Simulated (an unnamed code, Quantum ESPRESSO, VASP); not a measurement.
# Tunnelling across a 3.5 Å vacuum gap between Ta(100) surfaces: from normal-incidence transmission to conductance per area

A transmission calculation at normal incidence is cheap; a sum over the whole surface zone is not. For a narrow gap between two metal faces, as in a tunnelling contact or a nearly closed switch, it would be useful to get the conductance per area from that one number. We derive the rule that does this and try it on two ideal (100) faces of body-centred cubic tantalum, with every atomic layer left at its bulk spacing.

## Decay at finite parallel momentum

Let the vacuum be a flat barrier of height φ above the Fermi level, uniform along the surface. The parallel momentum ħk is then conserved, and the Schrödinger equation at the Fermi level,

−(ħ²/2m₀) ψ″ + (φ + ħ²k²/2m₀) ψ = 0,

has solutions that decay with the constant

u = √(κ² + k²), κ = √(2m₀φ)/ħ.

Matching ψ and ψ′ at both faces of a barrier of width s, for an electron of normal wavenumber p in the metal and with repeated reflections inside the barrier neglected, gives

T = M exp(−2us), M = 16p²u²/(p² + u²)² ≤ 4.

We now assume that M does not change with k and that one state is open at every k near the centre. The unknown M is then absorbed in the transmission T₀ at k = 0:

T(k) = T₀ exp[−2s(√(κ² + k²) − κ)].

For the width we let the barrier start at the jellium edges, half a layer spacing outside each outermost atomic plane, so that s = g − d.

## Counting channels

The number of fully weighted channels per area is the integral of the exponential over d²k/(2π)². With u as the variable, k dk = u du, and

N = (1/2π) ∫ u exp[−2s(u − κ)] du = κ(1 + 1/2κs)/(4πs),

where u runs from κ to infinity. The infinite limit assumes a conducting spot well inside the surface zone. Since the zone holds 1/A states per area, the conducting share is f = NA, and

G/A = (2e²/h) T₀ N.

The factor 2 in the conductance quantum counts the spins; T₀ refers to one spin.

## The numbers for tantalum

| quantity | symbol | value | unit | origin |
| --- | --- | --- | --- | --- |
| work function of Ta(100), from a free slab | φ | 4.001 | eV | computed [1] |
| gap between the outermost atomic planes | g | 3.500 | Å | computed [2] |
| spacing of the atomic layers | d | 1.660 | Å | computed [2] |
| area of the surface cell | A | 11.02 | Å² | computed [2] |
| transmission at zero parallel momentum, Fermi level | T_0 | 0.01015 | – | computed [2] |
| length of a parallel wavevector of the mesh | q | 0.3154 | 1/Å | computed [2] |

[1] Computed: VASP 6.6.1, plane waves and PAW, Kohn-Sham DFT, PBE.

[2] Computed: Quantum ESPRESSO 7.5, transmission by pwcond, lead and junction from one cell; plane-wave DFT, PBE, JTH PAW pseudopotentials.

Constants: ħ^2/2m_0 = 3.81 eV Å²; G_0 = 7.7481×10⁻⁵ S.

Of the entries marked [2], only T₀ is a result. The gap, the layer spacing and the cell area describe the geometry put into that calculation, and q is a point of its mesh. The atoms were not relaxed, either in the junction or in the slab that gave φ. With these inputs, the decay constant is

κ = √(φ/(ħ²/2m₀)) = √(4.001 eV / 3.81 eV Å²) = 1.025 Å⁻¹,

and the barrier width is

s = 3.500 Å − 1.660 Å = 1.840 Å.

At the wavevector q = 0.3154 Å⁻¹ the decay constant grows by

√(1.025² + 0.3154²) − 1.025 = 0.04743 Å⁻¹,

so that

T(q) = 0.01015 × exp(−2 × 1.840 × 0.04743) = 0.00852.

The model thus predicts a gentle fall, by about a sixth.

For the conducting share, 2κs = 2 × 1.025 × 1.840 = 3.772 and 1/(2κs) = 0.2651, hence

f = 1.025 Å⁻¹ × 1.265 / (4π × 1.840 Å) × 11.02 Å² = 0.618.

This spot is not small. For a disc of the zone's area, roughly a quarter of the integral lies outside the edge, so f is somewhat too large even within the model.

The zone mean and the conductance per area follow, with 1 Å⁻² = 10²⁰ m⁻²:

T̄ = T₀ f = 0.01015 × 0.618 = 0.00627

G/A = 7.7481×10⁻⁵ S × 0.00627 / 11.02 Å² × 10²⁰ Å²/m² = 4.41×10¹² S/m².

As a check on T₀, we ask which width would give it for a full-height rectangle with M = 1:

s_eff = −ln(0.01015)/(2 × 1.025 Å⁻¹) = 2.24 Å.

This exceeds s by 0.40 Å, which suggests that the state at the zone centre enters the vacuum poorly.

| step | symbol | value | unit |
| --- | --- | --- | --- |
| decay constant | κ | 1.025 | 1/Å |
| barrier width | s | 1.840 | Å |
| transmission at the chosen wavevector | T(q) | 0.00852 | – |
| share of the surface zone that conducts | f | 0.618 | – |
| zone mean of the transmission | T̄ | 0.00627 | – |
| conductance per area | G/A | 4.41×10¹² | S/m² |
| width that T₀ itself implies for a rectangle of full height | s_eff | 2.24 | Å |

## Against the full zone calculation

The reference is a computed one: plane-wave density-functional theory (PBE) with scattering states, summed over a mesh of parallel wavevectors. A second plane-wave program, the unnamed code, with its own PAW data, gives nearly the same zone mean. It used the same unrelaxed geometry, the same functional and the same mesh for the sum, so the agreement supports the numerical method but tests none of these three choices.

| quantity | estimate | reference | unit | estimate less reference |
| --- | --- | --- | --- | --- |
| transmission at the chosen wavevector | 0.00852 | 0.178 (a) | – | −0.169 (factor 0.048) |
| zone mean; reference: weighted sum over the whole mesh | 0.00627 | 0.532 (a) | – | −0.526 (factor 0.012) |

(a) Full calculation, as in [2].

The rule fails. At q the transmission has risen, not fallen, and the estimate is about twenty times too small; the zone mean is too small by a factor of about eighty. The points nearest the centre show where the smooth fall breaks down.

Computed transmission at the points of the mesh nearest the centre (computed: Quantum ESPRESSO 7.5, transmission by pwcond, lead and junction from one cell; plane-wave DFT, PBE, JTH PAW pseudopotentials):

| ∣k∣ (1/Å) | weight | T | open channels |
| --- | --- | --- | --- |
| 0 | 0.006944 | 0.01015 | 1 |
| 0.1577 | 0.02778 | 0.01084 | 1 |
| 0.2230 | 0.02778 | 0.004128 | 1 |
| 0.3154 | 0.02778 | 0.1780 | 3 |
| 0.3527 | 0.05556 | 0.9542 | 3 |
| 0.4461 | 0.02778 | 0.2110 | 3 |
| 0.4731 | 0.02778 | 1.015 | 3 |
| 0.4987 | 0.05556 | 0.3371 | 3 |

**The zone centre is not typical.** One channel is open there and at its nearest neighbours, but three at each of the other points listed. From the known order of the d bands in tantalum, the single band crossing the Fermi level along the surface normal should have x²−y² character. Such a state changes sign under a quarter turn and cannot feed the slowest vacuum wave at k = 0, which is uniform along the surface. The symmetry is argued here, not read from the calculation; the table is compatible with it but does not prove it. On the diagonal of the zone, at 0.2230 Å⁻¹, a mirror plane still forbids the coupling, and T drops to less than half of T₀. On the axis, at 0.1577 Å⁻¹, the coupling is allowed, and T is slightly above T₀.

**The barrier is not a full-height rectangle.** With exp(−2κs) ≈ 0.02 and M at most 4, even a perfectly matched state would pass with only about 0.09. Replacing T₀ by this bound raises the estimate about ninefold and leaves another factor of nine or so unexplained. We therefore argue that the metal surfaces, only about two layer spacings apart, lower the barrier between them and let their orbitals overlap directly. The value 1.015 at 0.4731 Å⁻¹ points the same way, since it needs more than one channel to conduct. Surface resonances could lift single points, but a mean of 0.532 would need them over much of the zone.

The reference sum has its own doubt, because T changes strongly between neighbouring mesh points and both programs sum over the same ones. This doubt cannot rescue the estimate: the points at 0.3527 Å⁻¹ alone contribute about 0.05 to the mean, some eight times the whole estimate.

For this gap, then, the transmission does not fall smoothly from the centre, and the share of 0.618 describes only the model. The computed zone mean corresponds to a conductance per area of roughly 4×10¹⁴ S/m². For the ideal geometry used here, that value is to be preferred to the rule's. It is not a prediction for a real Ta(100) contact: relaxation would shift the outermost planes, and with them the gap and the surface states, and its effect on the conductance was not calculated. The rule needs a gap wide enough for a true vacuum barrier and a state at the centre that couples to the slowest vacuum wave.

## The limiting input

The limiting input is T₀. The conductance scales with it in direct proportion, so an untypical state at the centre spoils the whole result by the same factor. The width matters far less once T₀ is fixed: G/A varies roughly as s to the power −1.2, and widening the barrier by 0.4 Å lowers it by only about a fifth. This concerns only the width put into the formula. If the faces themselves move, T₀ changes too and must be computed afresh.

Measured cost of this study's runs, whether or not they are used above (PBE, Ta), on shared hosts:

| program | run | atoms | k-mesh | cutoff | hardware | wall time |
| --- | --- | --- | --- | --- | --- | --- |
| unnamed code | SCF and transmission | 20 | 7×7×1 | 420 eV | 4 threads of Arm Neoverse V2 | 28 s |

Each time is that of one step. Some steps read the files of earlier runs, which need not all be listed here.
